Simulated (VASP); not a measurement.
Calculation: PBE GGA, VASP's PBE PAW potentials (set 64) (plane waves; VASP).

A VASP calculation is set up with these files.

File KPOINTS:
```
Regular mesh
0
gamma
14 14 2
```

**INCAR**
```
SYSTEM = Ir, (111) planes slid
PREC = Normal; ENCUT = 400; LREAL = Auto
LASPH = .True.; SYMPREC = 1E-4
EDIFF = 1E-5; NELM = 100; NELMIN = 4
ALGO = Normal; LMAXMIX = 6
ISMEAR = 1; SIGMA = 0.1
GGA = PE
IBRION = 2; NSW = 0; ISIF = 2
EDIFFG = -0.03
LWAVE = .True.; LCHARG = .False.
```

File POSCAR:
```
Ir, (111) planes slid
39.906450
  0.0680413818   0.0000000000   0.0000000000
 -0.0340206909   0.0589255622   0.0000000000
  0.0085051665   0.0049104593   0.5000000000
Ir
9
direct
 -0.0000170000  -0.0000080000   0.0001000000
  0.6481310000   0.3240660000   0.1112110000
  0.2962800000   0.6481400000   0.2223220000
  0.9444280000   0.9722140000   0.3334330000
  0.5925760000   0.2962880000   0.4445440000
  0.2407240000   0.6203620000   0.5556560000
  0.8888720000   0.9444360000   0.6667670000
  0.5370200000   0.2685100000   0.7778780000
  0.1851690000   0.5925840000   0.8889890000
```

POTCAR, in this order: Ir (PBE.64 set). Program: vasp_std.

What VASP printed:

### OSZICAR
```
       N       E                     dE             d eps       ncg     rms          rms(c)
DAV:   1     0.799310296783E+03    0.79931E+03   -0.30254E+04 10968   0.136E+03
DAV:   2    -0.235615966037E+02   -0.82287E+03   -0.79398E+03 11064   0.480E+02
DAV:   3    -0.803429534444E+02   -0.56781E+02   -0.53134E+02 15040   0.118E+02
DAV:   4    -0.841995576964E+02   -0.38566E+01   -0.36063E+01 15376   0.282E+01
DAV:   5    -0.843484944730E+02   -0.14894E+00   -0.14677E+00 13640   0.442E+00    0.455E+01
DAV:   6    -0.802317064560E+02    0.41168E+01   -0.83773E+00 14208   0.205E+01    0.192E+01
DAV:   7    -0.866206618802E+02   -0.63890E+01   -0.39999E+01 20400   0.438E+01    0.320E+01
DAV:   8    -0.794370420623E+02    0.71836E+01   -0.25442E+01 20208   0.346E+01    0.651E+00
DAV:   9    -0.795482369834E+02   -0.11119E+00   -0.51863E+00 17744   0.133E+01    0.526E+00
DAV:  10    -0.795418801737E+02    0.63568E-02   -0.25755E+00 19048   0.949E+00    0.423E+00
DAV:  11    -0.794414667007E+02    0.10041E+00   -0.71641E-01 18032   0.628E+00    0.270E+00
DAV:  12    -0.793704518207E+02    0.71015E-01   -0.47002E-01 19208   0.462E+00    0.109E+00
DAV:  13    -0.793697933665E+02    0.65845E-03   -0.28705E-02 15024   0.121E+00    0.289E-01
DAV:  14    -0.793698351232E+02   -0.41757E-04   -0.35282E-03 16896   0.479E-01    0.222E-01
DAV:  15    -0.793695740845E+02    0.26104E-03   -0.21249E-03 17800   0.378E-01    0.841E-02
DAV:  16    -0.793695817513E+02   -0.76667E-05   -0.17287E-04 15064   0.887E-02    0.550E-02
DAV:  17    -0.793695698671E+02    0.11884E-04   -0.94801E-05 12152   0.742E-02    0.382E-02
DAV:  18    -0.793695676801E+02    0.21870E-05   -0.12815E-05  6920   0.270E-02
   1 F= -.79369568E+02 E0= -.79369421E+02  d E =-.440872E-03
```

File OUTCAR:
```
------------------------ aborting loop because EDIFF is reached ----------------------------------------
  FORCE on cell =-STRESS in cart. coord.  units (eV):
  Direction    XX          YY          ZZ          XY          YZ          ZX
  --------------------------------------------------------------------------------------
  Total        7.7260146      7.9758733      8.1747018     -0.2163847     -1.0399575     -1.8012595
  in kB       97.1605479    100.3027129    102.8031332     -2.7212033    -13.0782619    -22.6522170
  external PRESSURE =     100.0887980 kB  Pullay stress =       0.0000000 kB
  volume of cell :      127.40
      direct lattice vectors                 reciprocal lattice vectors
     2.715290000  0.000000000  0.000000000     0.368284787  0.212629332 -0.008352862
    -1.357645000  2.351510000  0.000000000     0.000000000  0.425258664 -0.004176431
     0.339411000  0.195959000 19.953225000     0.000000000  0.000000000  0.050117212
 POSITION                                       TOTAL-FORCE (eV/Angst)
 -----------------------------------------------------------------------------------
      1.35764      2.35151      0.00200        -0.375014     -0.216514      0.544961
      1.35764      0.78384      2.21902        -0.121286     -0.070024      0.000161
      0.00000      1.56767      4.43604        -0.046744     -0.026987     -0.020038
      1.35765      2.35151      6.65306         0.015649      0.009035     -0.004202
      1.35764      0.78384      8.87009         0.000000     -0.000000     -0.000000
     -0.00000      1.56767     11.08713        -0.015649     -0.009035      0.004202
      1.35764      2.35151     13.30415         0.046744      0.026987      0.020038
      1.35764      0.78384     15.52117         0.121286      0.070024     -0.000161
      0.00000      1.56767     17.73820         0.375014      0.216514     -0.544961
 -----------------------------------------------------------------------------------
    total drift:                                0.000586      0.000160      0.000440
  FREE ENERGIE OF THE ION-ELECTRON SYSTEM (eV)
  ---------------------------------------------------
  free  energy   TOTEN  =       -79.3695676801 eV

  energy  without entropy=      -79.3691268085  energy(sigma->0) =      -79.36942072
```
(Selected blocks of OUTCAR.)

**OUTCAR**
```
 val. band max:       10.3274503077   @ k =   0.0714   0.4286   0.0000

 cond. band min:      10.3373821334   @ k =   0.0000   0.0714   0.5000


 Fermi energy:        10.3275842869

 k-point     1 :       0.0000    0.0000    0.0000
  band No.  band energies     occupation
      1      -0.7165      2.00000
      2      -0.1829      2.00000
      3      -0.1761      2.00000
      4       1.1490      2.00000
      5       1.1532      2.00000
      6       2.1639      2.00000
      7       2.1775      2.00000
      8       2.3119      2.00000
      9       2.3176      2.00000
     10       5.8179      2.00000
     11       5.9089      2.00000
     12       6.1058      2.00000
     13       6.2256      2.00000
     14       6.4331      2.00000
     15       6.4515      2.00000
     16       6.4540      2.00000
     17       6.4624      2.00000
     18       6.5081      2.00000
     19       6.5302      2.00000
     20       6.5708      2.00000
     21       6.7013      2.00000
     22       6.7099      2.00000
     23       6.7199      2.00000
     24       6.7338      2.00000
     25       6.7499      2.00000
     26       6.7552      2.00000
     27       6.8161      2.00000
     28       6.8221      2.00000
     29       6.9020      2.00000
     30       6.9052      2.00000
     31       6.9623      2.00000
     32       7.0510      2.00000
     33       7.0911      2.00000
     34       7.1526      2.00000
     35       8.5823      2.00000
     36       8.9817      2.00000
     37       9.0833      2.00000
     38       9.1024      2.00000
     39       9.1091      2.00000
     40       9.1214      2.00000
     41       9.1332      2.00000
     42       9.1383      2.00000
     43       9.1865      2.00000
     44       9.2055      2.00000
     45       9.2799      2.00000
     46       9.5725      2.00000
     47       9.9364      2.00000
     48      10.1287      2.01656

 k-point     2 :       0.0714    0.0000    0.0000
  band No.  band energies     occupation
...
```

Unless said otherwise, spin-orbit coupling is left out, though it shifts the bands of the heavy elements here.

The cell is a supercell, built from Ir (fcc). VASP warned that the highest band is occupied, so more bands are needed.
